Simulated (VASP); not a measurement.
Level of theory: LDA (Ceperley-Alder, Perdew-Zunger), VASP's LDA PAW potentials (set 64) (plane waves; VASP).

The input files of a VASP run:

**INCAR**
```
ISMEAR=0   ! Gaussian
IBRION=2
LCHARG=.False.
ISIF=3   ! ions, shape and volume
SYSTEM=BAs
LASPH=.True.   ! aspherical one-centre terms
SIGMA=0.05
LATTICE_CONSTRAINTS=.FALSE. .FALSE. .TRUE.
ENCUT=620   ! plane-wave cut-off (eV)
PREC=Accurate
EDIFFG=-0.01   ! ionic stop
NELM=100   ! most electronic steps
NSW=30   ! most ionic steps
LWAVE=.False.
LMAXMIX=4
LREAL=.False.
ALGO=Normal
EDIFF=1E-6
```

### POSCAR
```
BAs
1.0
  4.6430343161   0.0000000000   0.0000000000
  0.0000000000   3.3555002075   0.0000000000
  0.0000000000   0.0000000000   3.3706254624
B As
2 2
Direct
  0.0002258477   1.0000000000   0.0000000000
  0.5002258477   0.5000000000   0.5000000000
  0.2497741523   1.0000000000   0.5000000000
  0.7497741523   0.5000000000   1.0000000000
```

KPOINTS:
```
Automatic mesh
0
Gamma
5 7 7
0 0 0
```

POTCAR, in this order: B As (LDA.64 set). Program: vasp_std.

The run wrote:

File OSZICAR:
```
       N       E                     dE             d eps       ncg     rms          rms(c)
DAV:   1     0.533044755626E+02    0.53304E+02   -0.78625E+03  1152   0.136E+03
DAV:   2    -0.237600427984E+02   -0.77065E+02   -0.71520E+02  1624   0.190E+02
DAV:   3    -0.274007435264E+02   -0.36407E+01   -0.36117E+01  1524   0.443E+01
DAV:   4    -0.274396197915E+02   -0.38876E-01   -0.38830E-01  1456   0.459E+00
DAV:   5    -0.274402270707E+02   -0.60728E-03   -0.60706E-03  1472   0.510E-01    0.750E+00
DAV:   6    -0.260365819511E+02    0.14036E+01   -0.27528E+00  1376   0.101E+01    0.360E+00
DAV:   7    -0.258597521711E+02    0.17683E+00   -0.43739E-01  1612   0.414E+00    0.123E+00
DAV:   8    -0.258320230290E+02    0.27729E-01   -0.42281E-02  1432   0.142E+00    0.191E-01
DAV:   9    -0.258318575073E+02    0.16552E-03   -0.18410E-03  1452   0.332E-01    0.734E-02
DAV:  10    -0.258318692037E+02   -0.11696E-04   -0.37584E-04  1440   0.111E-01    0.304E-02
DAV:  11    -0.258318622584E+02    0.69453E-05   -0.40142E-05  1468   0.477E-02    0.163E-02
DAV:  12    -0.258318619720E+02    0.28646E-06   -0.27082E-06  1296   0.111E-02
   1 F= -.25831862E+02 E0= -.25831862E+02  d E =-.258319E+02
```

### OUTCAR
```
------------------------ aborting loop because EDIFF is reached ----------------------------------------
  FORCE on cell =-STRESS in cart. coord.  units (eV):
  Direction    XX          YY          ZZ          XY          YZ          ZX
  --------------------------------------------------------------------------------------
  Total        1.8234791      0.4645747      0.0064618      0.0000000      0.0000000      0.0000000
  in kB       55.6341832     14.1741323      0.1971482      0.0000000      0.0000000      0.0000000
  external PRESSURE =      23.3351546 kB  Pullay stress =       0.0000000 kB
  volume of cell :       52.51
      direct lattice vectors                 reciprocal lattice vectors
     4.643034316  0.000000000  0.000000000     0.215376397  0.000000000  0.000000000
     0.000000000  3.355500207  0.000000000     0.000000000  0.298018161  0.000000000
     0.000000000  0.000000000  3.370625462     0.000000000  0.000000000  0.296680842
  FREE ENERGIE OF THE ION-ELECTRON SYSTEM (eV)
  ---------------------------------------------------
  free  energy   TOTEN  =       -25.8318619720 eV

  energy  without entropy=      -25.8318619720  energy(sigma->0) =      -25.83186197

 reached required accuracy - stopping structural energy minimisation
```
(Selected blocks of OUTCAR.)

The compound is BAs in the zinc blende structure. This cell is a film held at an in-plane strain of -2 % and +0 %.
